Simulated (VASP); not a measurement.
Elastic constants (GPa) of a crystal from LDA (Ceperley-Alder, Perdew-Zunger), VASP's LDA PAW potentials (set 64) (VASP):

```json
[
 {"": "xx", "xx": "651.5", "yy": "209.6", "zz": "226.1", "yz": "0.0", "xz": "0.0", "xy": "0.0"},
 {"": "yy", "xx": "209.6", "yy": "660.2", "zz": "195.8", "yz": "0.0", "xz": "0.0", "xy": "0.0"},
 {"": "zz", "xx": "226.1", "yy": "195.8", "zz": "616.5", "yz": "0.0", "xz": "0.0", "xy": "0.0"},
 {"": "yz", "xx": "0.0", "yy": "0.0", "zz": "0.0", "yz": "163.0", "xz": "0.0", "xy": "0.0"},
 {"": "xz", "xx": "0.0", "yy": "0.0", "zz": "0.0", "yz": "0.0", "xz": "162.5", "xy": "0.0"},
 {"": "xy", "xx": "0.0", "yy": "0.0", "zz": "0.0", "yz": "0.0", "xz": "0.0", "xy": "195.6"}
]
```

Finite-difference elastic constants of metals are sensitive to mesh and smearing; shear constants can be off by tens of GPa.

Problem. Work out the Voigt, Reuss and Hill moduli, Young's modulus and Poisson's ratio.

Solution. All eigenvalues are positive (smallest 162.5 GPa), so the crystal is stable. K_V = (C11+C22+C33+2(C12+C13+C23))/9 = (1928.2 + 2×631.5)/9 = 354.6 GPa; G_V = (1928.2 − 631.5 + 3×521.1)/15 = 190.7 GPa. From the compliances, K_R = 354.3 GPa and G_R = 187.3 GPa. Hill: K = 354.4 GPa, G = 189.0 GPa, E = 9KG/(3K+G) = 481.4 GPa, ν = (3K−2G)/(2(3K+G)) = 0.274. K/G = 1.88, above Pugh's 1.75; universal anisotropy A^U = 0.09.

Problem. With a density of 16.67 g/cm³, what are the mean sound speeds?

Solution. v_l = √((K+4G/3)/ρ) = 6.03 km/s and v_t = √(G/ρ) = 3.37 km/s. The crystal is MoIr (space group Pmma), orthorhombic.

The structure comes from a measured MoIr entry (Pmma) of the Crystallography Open Database, whose conditions weren't checked. It was relaxed first.
